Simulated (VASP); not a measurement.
Here is the system:

Space group Pm-3m (No. 221); a = 2.9069 Å, b = 2.9069 Å, c = 2.9069 Å, α = 90.00°, β = 90.00°, γ = 90.00°

| atom | site | symmetry | x | y | z |
|---|---|---|---|---|---|
| Zn | 1b | m-3m | 0.5000 | 0.5000 | 0.5000 |
| Cu | 1a | m-3m | 0.0000 | 0.0000 | 0.0000 |

The numbers are results of PBEsol GGA, VASP's PBE PAW potentials (set 64) (plane waves; VASP), not measurements. Settings: 480 eV cut-off, 12×12×12 Γ-centred mesh, first-order Methfessel-Paxton smearing of 0.10 eV, potentials Zn Cu.

This cell is not the zero-pressure one: at this level it is already under a pressure of 0.91 GPa. Other phases were not tried.

**Question.** The cell is relaxed at 10 GPa. What happens?

**Answer.** The volume per atom goes from 12.28 to 11.60 Å³ (-5.5 %), and the cell becomes a = 2.8525 Å, b = 2.8525 Å, c = 2.8525 Å, α = 90.00°, β = 90.00°, γ = 90.00°, space group Pm-3m.

Failed runs are left out, and for metals the shear rows, which the mesh's noise covers.

The compound is CuZn in the CsCl type structure. The electron count is odd and the run is not spin-polarised, which forces a metal.
